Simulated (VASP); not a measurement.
Computed with LDA (Ceperley-Alder, Perdew-Zunger), VASP's LDA PAW potentials (set 64) (plane waves; VASP 6.6.1).

VASP ran on this input.

**INCAR**
```
SYSTEM = ZnSe
PREC = Accurate
ENCUT = 400
EDIFF = 1E-8
NELM = 100
ALGO = Normal
LREAL = .FALSE.
LASPH = .TRUE.
ISMEAR = 0
SIGMA = 0.05
LMAXMIX = 4
LWAVE = .FALSE.
LCHARG = .FALSE.
IBRION = 1
ISIF = 2
NSW = 30
EDIFFG = -0.001
```

**KPOINTS**
```
K-points
0
G
8 8 8
```

POSCAR:
```
ZnSe
1.0
  0.0000000000   2.7675320076   2.7675320076
  2.7675320076   0.0000000000   2.7675320076
  2.7675320076   2.7675320076   0.0000000000
Zn Se
1 1
Cartesian
  0.0000000000   0.0000000000   0.0000000000
  1.3837660038   1.3837660038   1.3837660038
```

POTCAR, in this order: Zn Se (LDA.64 set). Program: vasp_std.

What VASP printed:

### OSZICAR
```
       N       E                     dE             d eps       ncg     rms          rms(c)
DAV:   1     0.769141743699E+02    0.76914E+02   -0.79178E+03   754   0.134E+03
DAV:   2    -0.270891330540E+01   -0.79623E+02   -0.75901E+02   829   0.251E+02
DAV:   3    -0.763589343886E+01   -0.49270E+01   -0.49057E+01   924   0.658E+01
DAV:   4    -0.768055365878E+01   -0.44660E-01   -0.44652E-01   834   0.667E+00
DAV:   5    -0.768081406471E+01   -0.26041E-03   -0.26040E-03   879   0.495E-01    0.573E+00
DAV:   6    -0.739705327763E+01    0.28376E+00   -0.73058E-01  1038   0.318E+01    0.425E+00
DAV:   7    -0.737089513957E+01    0.26158E-01   -0.21350E-01   844   0.496E+00    0.172E+00
DAV:   8    -0.736667760682E+01    0.42175E-02   -0.35331E-03  1073   0.820E-01    0.464E-01
DAV:   9    -0.736605948300E+01    0.61812E-03   -0.10024E-03   894   0.335E-01    0.609E-02
DAV:  10    -0.736607368356E+01   -0.14201E-04   -0.11042E-04   843   0.128E-01    0.197E-02
DAV:  11    -0.736607004589E+01    0.36377E-05   -0.11123E-05  1098   0.644E-02    0.427E-03
DAV:  12    -0.736607007107E+01   -0.25176E-07   -0.26456E-06   854   0.128E-02    0.160E-03
DAV:  13    -0.736607007232E+01   -0.12567E-08   -0.13736E-07   814   0.533E-03    0.611E-04
DAV:  14    -0.736607007199E+01    0.33674E-09   -0.91136E-09   510   0.892E-04
   1 F= -.73660701E+01 E0= -.73660701E+01  d E =-.736607E+01
```

### OUTCAR
```
------------------------ aborting loop because EDIFF is reached ----------------------------------------
  FORCE on cell =-STRESS in cart. coord.  units (eV):
  Direction    XX          YY          ZZ          XY          YZ          ZX
  --------------------------------------------------------------------------------------
  Total        0.3844469      0.3844469      0.3844469     -0.0000000     -0.0000000     -0.0000000
  in kB       14.5291083     14.5291083     14.5291083     -0.0000000     -0.0000000     -0.0000000
  external PRESSURE =      14.5291083 kB  Pullay stress =       0.0000000 kB
  volume of cell :       42.39
      direct lattice vectors                 reciprocal lattice vectors
     0.000000000  2.767532008  2.767532008    -0.180666384  0.180666384  0.180666384
     2.767532008  0.000000000  2.767532008     0.180666384 -0.180666384  0.180666384
     2.767532008  2.767532008  0.000000000     0.180666384  0.180666384 -0.180666384
  FREE ENERGIE OF THE ION-ELECTRON SYSTEM (eV)
  ---------------------------------------------------
  free  energy   TOTEN  =        -7.3660700720 eV

  energy  without entropy=       -7.3660700720  energy(sigma->0) =       -7.36607007

 reached required accuracy - stopping structural energy minimisation
```
(Selected blocks of OUTCAR.)

### OUTCAR
```
 val. band max:        2.1586835776   @ k =   0.0000   0.0000   0.0000

 cond. band min:       3.5220400039   @ k =   0.0000   0.0000   0.0000


 Fermi energy:         2.3719969934

 k-point     1 :       0.0000    0.0000    0.0000
  band No.  band energies     occupation
      1     -11.6131      2.00000
      2      -4.7994      2.00000
      3      -4.7994      2.00000
      4      -4.7994      2.00000
      5      -4.3733      2.00000
      6      -4.3733      2.00000
      7       2.1587      2.00000
      8       2.1587      2.00000
      9       2.1587      2.00000
     10       3.5220      0.00000
     11       7.8321      0.00000
     12       7.8321      0.00000
     13       7.8321      0.00000

 k-point     2 :       0.1250    0.0000    0.0000
  band No.  band energies     occupation
      1     -11.4974      2.00000
      2      -4.7971      2.00000
      3      -4.7812      2.00000
      4      -4.7812      2.00000
      5      -4.3755      2.00000
      6      -4.3755      2.00000
      7       0.7376      2.00000
      8       1.9829      2.00000
      9       1.9829      2.00000
     10       4.5310      0.00000
     11       7.8116      0.00000
     12       8.1126      0.00000
     13       8.1126      0.00000

 k-point     3 :       0.2500    0.0000    0.0000
  band No.  band energies     occupation
      1     -11.1946      2.00000
      2      -4.7492      2.00000
      3      -4.7414      2.00000
      4      -4.7414      2.00000
      5      -4.3740      2.00000
      6      -4.3740      2.00000
      7      -1.1421      2.00000
      8       1.6131      2.00000
      9       1.6131      2.00000
     10       4.9182      0.00000
     11       8.5152      0.00000
     12       8.5152      0.00000
     13       8.7822      0.00000

 k-point     4 :       0.3750    0.0000    0.0000
  band No.  band energies     occupation
      1     -10.8495      2.00000
      2      -4.7099      2.00000
      3      -4.7099      2.00000
...
```

The compound is ZnSe in the zinc blende structure. This cell is one point of a volume scan, at 0.98 of the reference volume. The start is the result of an earlier pass.
